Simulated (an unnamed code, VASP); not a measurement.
## TeMoS in two plane-wave programs

One calculation is typed for both programs; each brings its own data sets. How far apart do they land? The cell is taken from a series of runs on this material, whose earlier steps may have relaxed, scaled, displaced or heated it; both programs get it as it stands.

Main program and level: unnamed code; plane waves, with VASP 6.6.1 beside it; PBEsol.

**1. The starting structure**

The cell holds 3 atoms: 1 Mo, 1 S and 1 Te. Cell: a = 3.347 Å, b = 3.347 Å, c = 30.400 Å, α = 90.0°, β = 90.0°, γ = 120.0°. Vacuum lies along c.

**2. The unnamed code: zone-centre phonons, PBEsol**

The unnamed code runs on its PAW soft_1 files.

Second derivatives magnify differences that forces hide, and they need a tight electronic threshold.

input.yaml reads:

```yaml
crystal:
  lattice:
    - [3.3474663052, 0.0, 0.0]
    - [-1.6737331526, 2.8989908586, 0.0]
    - [0.0, 0.0, 30.4]
  atoms:
    - { symbol: Mo, position: [0.3333333333, 0.6666666667, 0.3325229114] }
    - { symbol: S, position: [0.6666666667, 0.3333333333, 0.380462045] }
    - { symbol: Te, position: [0.6666666667, 0.3333333333, 0.2705676752] }
  periodic: [true, true, false]
kpoints:
  mp_grid: { grid: [9, 9, 1] }
hamiltonian:
  xc: pbesol
  pseudopotentials: { kind: paw, paw: { folder: soft_1 }, xc_functional: pbe }
scf:
  occupations: { method: fixed }
output:
  eigenvalues: true
phonons:
  method: dfpt
```

Run with:

```sh
dft run input.yaml --threads 4 --pin off --max-ram 16384MiB --backend cpu --events-out ev --progress --plain --runs-dir out
```

Numbers of over 12 decimals in the logs are rounded to 6 here.

What it wrote:

```text
Engine: dft, x86_64-unknown-linux-gnu
Pseudopotentials: kind: paw
Pseudopotential: Mo, paw, valence charge 14, recommended cutoff 420 eV (normal), soft_1/Mo.paw
Pseudopotential: S, paw, valence charge 6, recommended cutoff 420 eV (normal), soft_1/S.paw
Pseudopotential: Te, paw, valence charge 16, recommended cutoff 420 eV (normal), soft_1/Te.paw
Functional definition: PBEsol
  exchange = pbesol_x
  correlation = pbesol_c
Crystal: 3 atoms, lattice volume = 295.010 Å³
Basis set: ecut = 420 eV, 5825 PW (Γ), exchange–correlation on 48×48×432 points (8 copies of the dense FFT grid, shifted against one another)
Bands: 22, of which v1, the nominal top of the filled ones, is band 18 counted from 1 (17 counted from 0)
Symmetry: 6 space group operations
k-points: 25 of 81 (irreducible under 2 space group operations, time reversal used)
Non-local potential: Mo, projectors of the file, l = 0: 3, l = 1: 2, l = 2: 2, l = 3: 1
Non-local potential: S, projectors of the file, l = 0: 2, l = 1: 2, l = 2: 1
Non-local potential: Te, projectors of the file, l = 0: 2, l = 1: 2, l = 2: 2, l = 3: 1
PAW form: soft (Blöchl's): semilocal exchange-correlation on the pseudo side does not see the compensation charge
PAW frozen core: Mo, regenerated for the run's functional, and the local potential with it (the file was generated under x = pbe(κ = 0.804, μ = 0.219515), c = pbe(β = 0.066725))
PAW frozen core: S, regenerated for the run's functional, and the local potential with it (the file was generated under x = pbe(κ = 0.804, μ = 0.219515), c = pbe(β = 0.066725))
PAW frozen core: Te, regenerated for the run's functional, and the local potential with it (the file was generated under x = pbe(κ = 0.804, μ = 0.219515), c = pbe(β = 0.066725))
PAW one-centre angular grid: Mo, 590 points (default); XC on 64 Gauss nodes
PAW one-centre angular grid: S, 110 points (default); XC on 64 Gauss nodes
PAW one-centre angular grid: Te, 590 points (default); XC on 64 Gauss nodes
Initial density: superposition of atomic densities (neutral atoms: chi_scale 0, normalization atom)
Initial wavefunctions: pseudopotential atomic-orbital guess
Functional: x = pbesol(κ = 0.804, μ = 0.123457), c = pbesol(β = 0.046)
SCF iter   1: F=—  HF=-12686.816390 eV  |F-HF|=—  |Δ(HF+E_count)|=         —  Δρ=3.16e-2  dr2=5.20e0  ethr=3.10e-3  ⟨swp⟩=7.9  Hψ=3409  notcnv=0  defer=43
preconditioner: auto → Resta (q_TF=auto, 1.921 Å⁻¹)  ε∞=2.3  [insulator: Δε(μ)=1.385 eV  Ē_g=8.072 eV  n_scr=18 (ndim 8)  ℏωp=9.2 eV  f_vac=0.752  ε∞_Penn≈2.3  vacuum switching on, ρ_ref=4.7e-3 e/Å³]
SCF iter   2: F=—  HF=-12686.299421 eV  |F-HF|=—  |Δ(HF+E_count)|=   5.17e-1  Δρ=2.16e-2  dr2=5.87e0  ethr=3.10e-3  ⟨swp⟩=4.8  Hψ=1714  notcnv=0  defer=48
SCF iter   3: F=—  HF=-12685.691258 eV  |F-HF|=—  |Δ(HF+E_count)|=   6.08e-1  Δρ=9.06e-3  dr2=4.17e-1  ethr=3.10e-3  ⟨swp⟩=4.7  Hψ=1364  notcnv=0  defer=44
SCF iter   4: F=—  HF=-12685.649708 eV  |F-HF|=—  |Δ(HF+E_count)|=   4.16e-2  Δρ=5.01e-3  dr2=2.75e-1  ethr=1.16e-3  ⟨swp⟩=4.2  Hψ=978  notcnv=0  defer=48
SCF iter   5: F=—  HF=-12685.624604 eV  |F-HF|=—  |Δ(HF+E_count)|=   2.51e-2  Δρ=2.04e-3  dr2=1.29e-2  ethr=7.64e-4  ⟨swp⟩=3.0  Hψ=819  notcnv=0  defer=48
SCF iter   6: F=—  HF=-12685.625697 eV  |F-HF|=—  |Δ(HF+E_count)|=   1.09e-3  Δρ=8.40e-4  dr2=2.69e-3  ethr=3.58e-5  ⟨swp⟩=3.6  Hψ=1242  notcnv=0  defer=50
SCF iter   7: F=—  HF=-12685.625643 eV  |F-HF|=—  |Δ(HF+E_count)|=   5.44e-5  Δρ=3.95e-4  dr2=7.76e-4  ethr=7.49e-6  ⟨swp⟩=3.4  Hψ=1169  notcnv=0  defer=50
SCF iter   8: F=—  HF=-12685.625530 eV  |F-HF|=—  |Δ(HF+E_count)|=   1.12e-4  Δρ=1.11e-4  dr2=6.50e-5  ethr=2.16e-6  ⟨swp⟩=3.1  Hψ=1050  notcnv=0  defer=50
SCF iter   9: F=—  HF=-12685.625529 eV  |F-HF|=—  |Δ(HF+E_count)|=   7.68e-7  Δρ=3.45e-5  dr2=5.74e-6  ethr=1.80e-7  ⟨swp⟩=3.3  Hψ=1093  notcnv=0  defer=50
SCF iter  10: F=—  HF=-12685.625530 eV  |F-HF|=—  |Δ(HF+E_count)|=   4.47e-7  Δρ=1.35e-5  dr2=6.49e-7  ethr=1.59e-8  ⟨swp⟩=2.9  Hψ=1061  notcnv=0  defer=49
SCF iter  11: F=—  HF=-12685.625521 eV  |F-HF|=—  |Δ(HF+E_count)|=   8.68e-6  Δρ=2.65e-6  dr2=4.82e-8  ethr=1.80e-9  ⟨swp⟩=3.2  Hψ=1197  notcnv=0  defer=48
SCF iter  12: F=—  HF=-12685.625521 eV  |F-HF|=—  |Δ(HF+E_count)|=   1.07e-8  Δρ=7.78e-7  dr2=2.31e-9  ethr=1.34e-10  ⟨swp⟩=4.2  Hψ=1310  notcnv=0  defer=45
SCF iter  13: F=—  HF=-12685.625521 eV  |F-HF|=—  |Δ(HF+E_count)|=  2.33e-10  Δρ=3.94e-7  dr2=2.54e-9  ethr=6.42e-12  ⟨swp⟩=3.3  Hψ=1211  notcnv=0  defer=44
SCF iter  14: F=—  HF=-12685.625521 eV  |F-HF|=—  |Δ(HF+E_count)|=  1.89e-10  Δρ=1.84e-7  dr2=1.28e-9  ethr=6.42e-12  ⟨swp⟩=3.3  Hψ=991  notcnv=0  defer=44
SCF iter  15: F=-12685.625521 eV  HF=-12685.625521 eV  |F-HF|=8.73e-11  |Δ(HF+E_count)|=  4.73e-11  Δρ=4.78e-8  dr2=6.89e-11  ethr=1.00e-12  ⟨swp⟩=19.6  Hψ=6175  notcnv=0
SCF 1 converged in 15 iterations: F = -12685.625521 eV  dr2 = 6.89e-11
  greatest PAW one-centre occupation: 0.999 electrons in one spin orbital (limit 2), on the Mo atom at site 0 (counted from 0), in its partial waves of l = 0
DFPT response loops at Γ: preconditioner auto → none (the input reference at scf.mixing.eps_inf says where Resta's filter doesn't serve); β = 0.50; Broyden in place of MSR1
SCF converged after 15 iterations
Free energy (F): -12685.625521 eV
Harris-Foulkes:  -12685.625521 eV  (|F-HF|=8.73e-11)
Internal energy: -12685.625521 eV  (E = F + TS)
E sigma→0 (E₀):  -12685.625521 eV
Fermi energy:    -5.151121 eV
--- Per-component energies (eV) ---
  E_band       = -975.809563
  E_kinetic    = 701.151748
  E_local      = -75555.336244  (includes V_loc(G=0)·N_el)
  E_nonlocal   = 254.269301
  E_hartree    = 37298.009848
  E_xc         = -384.874157
  E_vxc        = -403.869669  (∫ρ·V_xc dr)
  E_paw        = -8340.991951  (= ΣΔE_a)
  E_vpaw       = -568.044419  (= ΣTr[D̂ρ^β])
  E_aug_tail   = 0.000131  (compensation charges beyond the density's cutoff)
  E_ewald      = 33341.499743
  E_core_change = 0.646061  (= ΣΔE_core)
  E_smearing   = -0.000000  (= −TS)
  E_closure    = 0.000000  (closes the sum)
  Σ components = -12685.625521   (vs F -12685.625521, Δ=0.00e0)
--- Band table (eV; the first three rows and the last of 25) ---
  k-point 0: bands = [... 14 lower, -7.7285, -6.2783, -6.2783, -5.1511, -2.6495, -2.6495, -1.5768, -1.5768]
  k-point 1: bands = [... 14 lower, -7.6301, -6.5024, -6.4190, -5.2327, -2.8728, -2.5756, -2.5399, -1.7841]
  k-point 2: bands = [... 14 lower, -7.9364, -6.9452, -6.5000, -5.7015, -3.7097, -2.9186, -2.6764, -1.7104]
  k-point 24: bands = [... 14 lower, -8.4830, -7.8471, -6.8459, -5.8588, -3.9605, -3.3707, -2.6137, -1.5388]
--- Phonons (Γ-DFPT): 6 representative perturbations + reference, on 25 of 81 k-points (Σ response iterations 24) ---
  k mesh reduced under 2 symmetry operations, with k and −k counted as one. Each operation leaves every solved perturbation unchanged. A smaller set is not used because it would not reduce the number of displacements times k-points to solve
  ASR residual: 5.863e-5 → 0.000e0 eV/Å²; symmetrization residual: 2.447e-5 eV/Å²
  ASR residual per site (eV/Å²): 3.82e-5 3.34e-5 5.86e-5
  Γ frequencies (cm⁻¹): 0.00 0.00 0.00 161.92 161.92 231.92 332.39 332.39 411.91
  non-analytic LO–TO correction: not included (Born effective charges unavailable; polar crystals: no LO–TO splitting at Γ)
```

Run time: 18 s. Hardware: 4 threads of Intel Xeon 6975P-C (Granite Rapids), shared host; peak memory 1.1 GiB.

[end of part 1 of 2]

[Lines on the potential files, build, host, timing and source positions are cut from VASP's logs without a mark.]

[Logs are printed without paths, hosts, clocks, repeated set-up lines and the standing remarks that a program may print on its own settings, such as how far it seeks lower states.]

[Hosts, paths, dates, database ids (printed as entryN), source tags and the programs' standing remarks are cut or masked in the printed files.]

[VASP runs that did not converge can be left out without a line of their own.]
